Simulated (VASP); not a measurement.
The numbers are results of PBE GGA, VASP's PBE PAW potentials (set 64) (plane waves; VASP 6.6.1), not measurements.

VASP ran on this input.

**INCAR**
```
ALGO = Normal
DIPOL = 0.5 0.5 0.5
EDIFF = 1E-6
ENCUT = 400
GGA = PE
IDIPOL = 3
ISMEAR = 1
LASPH = .True.
LCHARG = .False.
LDIPOL = .True.
LMAXMIX = 4
LORBIT = 11
LREAL = .False.
LVHAR = .True.
LWAVE = .False.
NELM = 100
NELMIN = 4
PREC = Normal
SIGMA = 0.1
SYSTEM = Ge(111) slab
```

### POSCAR
```
Ge(111) slab
1
    4.0706487128     0.0000000000     0.0000000000
   -2.0353243564     3.5252850978     0.0000000000
    0.0000000000     0.0000000000    31.8801965107
Ge
10
Direct
  1.0000000000   0.0000000000   0.3033914782
  0.3333330000   0.6666670000   0.2790466664
  0.6666670000   0.3333330000   0.4085863469
  1.0000000000   0.0000000000   0.3827691315
  0.3333330000   0.6666670000   0.5130227873
  0.6666670000   0.3333330000   0.4869772127
  1.0000000000   0.0000000000   0.6172308685
  0.3333330000   0.6666670000   0.5914136531
  0.6666670000   0.3333330000   0.7209533336
  1.0000000000   0.0000000000   0.6966085218
```

**KPOINTS**
```
Automatic
0
gamma
8 8 1
```

POTCAR, in this order: Ge_d (PBE.64 set). Program: vasp_std. Read from the step before: WAVECAR.

Output

### OUTCAR
```
 ion  position               nearest neighbor table
   1  0.000  0.000  0.303-   2 2.48   2 2.48   2 2.48   4 2.53
   2  0.333  0.667  0.279-   1 2.48   1 2.48   1 2.48
   3  0.667  0.333  0.409-   4 2.49   4 2.49   4 2.49   6 2.50
   4  0.000  0.000  0.383-   3 2.49   3 2.49   3 2.49   1 2.53
   5  0.333  0.667  0.513-   6 2.49   6 2.49   6 2.49   8 2.50
   6  0.667  0.333  0.487-   5 2.49   5 2.49   5 2.49   3 2.50
   7  0.000  0.000  0.617-   8 2.49   8 2.49   8 2.49  10 2.53
   8  0.333  0.667  0.591-   7 2.49   7 2.49   7 2.49   5 2.50
   9  0.667  0.333  0.721-  10 2.48  10 2.48  10 2.48
  10  0.000  0.000  0.697-   9 2.48   9 2.48   9 2.48   7 2.53
  LATTYP: Found a hexagonal cell.
 ALAT       =     4.0706487128
 C/A-ratio  =     7.8317238258
 Subroutine PRICEL returns:
 Original cell was already a primitive cell.
 Subroutine GETGRP returns: Found 12 space group operations
The static configuration has the point symmetry D_3d.
The dynamic configuration has the point symmetry D_3d.
 Subroutine INISYM returns: Found 12 space group operations
 Subroutine IBZKPT returns following result:
 Found     10 irreducible k-points:

 Following reciprocal coordinates:
            Coordinates               Weight
  0.000000  0.000000  0.000000      1.000000
  0.125000  0.000000  0.000000      6.000000
  0.250000  0.000000  0.000000      6.000000
  0.375000  0.000000  0.000000      6.000000
  0.500000  0.000000  0.000000      3.000000
  0.125000  0.125000  0.000000      6.000000
  0.250000  0.125000  0.000000     12.000000
  0.375000  0.125000  0.000000     12.000000
  0.250000  0.250000  0.000000      6.000000
  0.375000  0.250000  0.000000      6.000000
   k-points           NKPTS =     10   k-points in BZ     NKDIM =     10   number of bands    NBANDS=     84
   number of dos      NEDOS =    301   number of ions     NIONS =     10
   total plane-waves  NPLWV =  64000
   dimension x,y,z NGX =    20 NGY =   20 NGZ =  160
   dimension x,y,z NGXF=    40 NGYF=   40 NGZF=  320
...
```

OSZICAR:
```
       N       E                     dE             d eps       ncg     rms          rms(c)
DAV:   1    -0.432051195389E+02   -0.43205E+02   -0.58504E-05  2152   0.179E-01    0.109E-02
DAV:   2    -0.432051152462E+02    0.42928E-05   -0.16465E-04  1992   0.298E-01    0.113E-02
DAV:   3    -0.432050993513E+02    0.15895E-04   -0.35184E-05  1404   0.153E-01    0.108E-03
DAV:   4    -0.432051001117E+02   -0.76042E-06   -0.74292E-06  1964   0.198E-02
   1 F= -.43205100E+02 E0= -.43200821E+02  d E =-.128366E-01
```

File OUTCAR:
```
------------------------ aborting loop because EDIFF is reached ----------------------------------------
  FORCE on cell =-STRESS in cart. coord.  units (eV):
  Direction    XX          YY          ZZ          XY          YZ          ZX
  --------------------------------------------------------------------------------------
  Total        0.3408941      0.3408941      0.1216977     -0.0000000      0.0000000      0.0000000
  in kB        1.1938541      1.1938541      0.4262006     -0.0000000      0.0000000      0.0000000
  external PRESSURE =       0.9379696 kB  Pullay stress =       0.0000000 kB
  volume of cell :      457.49
      direct lattice vectors                 reciprocal lattice vectors
     4.070648713  0.000000000  0.000000000     0.245661090  0.141832500  0.000000000
    -2.035324356  3.525285098  0.000000000     0.000000000  0.283665001  0.000000000
     0.000000000  0.000000000 31.880196511     0.000000000  0.000000000  0.031367435
 POSITION                                       TOTAL-FORCE (eV/Angst)
 -----------------------------------------------------------------------------------
      0.00000      0.00000      9.67218        -0.000000      0.000000     -0.006274
     -0.00000      2.35019      8.89606         0.000000     -0.000000     -0.016273
      2.03533      1.17509     13.02581        -0.000000      0.000000     -0.027109
      0.00000      0.00000     12.20276        -0.000000     -0.000000     -0.009570
     -0.00000      2.35019     16.35527         0.000000      0.000000      0.006184
      2.03533      1.17509     15.52493        -0.000000     -0.000000     -0.006184
      0.00000      0.00000     19.67744        -0.000000      0.000000      0.009570
     -0.00000      2.35019     18.85438         0.000000      0.000000      0.027109
      2.03533      1.17509     22.98413        -0.000000      0.000000      0.016273
      0.00000      0.00000     22.20802         0.000000     -0.000000      0.006274
 -----------------------------------------------------------------------------------
    total drift:                                0.000000      0.000000      0.000000
  FREE ENERGIE OF THE ION-ELECTRON SYSTEM (eV)
  ---------------------------------------------------
  free  energy   TOTEN  =       -43.2051001117 eV

  energy  without entropy=      -43.1922635423  energy(sigma->0) =      -43.20082126

 total charge

# of ion       s       p       d       tot
------------------------------------------
    1        1.144   1.197  10.016  12.358
    2        1.193   1.103  10.000  12.296
    3        1.148   1.200  10.014  12.363
    4        1.156   1.166  10.017  12.339
    5        1.146   1.197  10.015  12.358
    6        1.146   1.197  10.015  12.358
    7        1.156   1.166  10.017  12.339
    8        1.148   1.200  10.014  12.363
    9        1.193   1.103  10.000  12.296
   10        1.144   1.197  10.016  12.358
--------------------------------------------------
tot         11.574  11.726 100.126 123.426
```
(Selected blocks of OUTCAR.)

The cell is a thin slab with vacuum, built from Ge (diamond): (111) face.
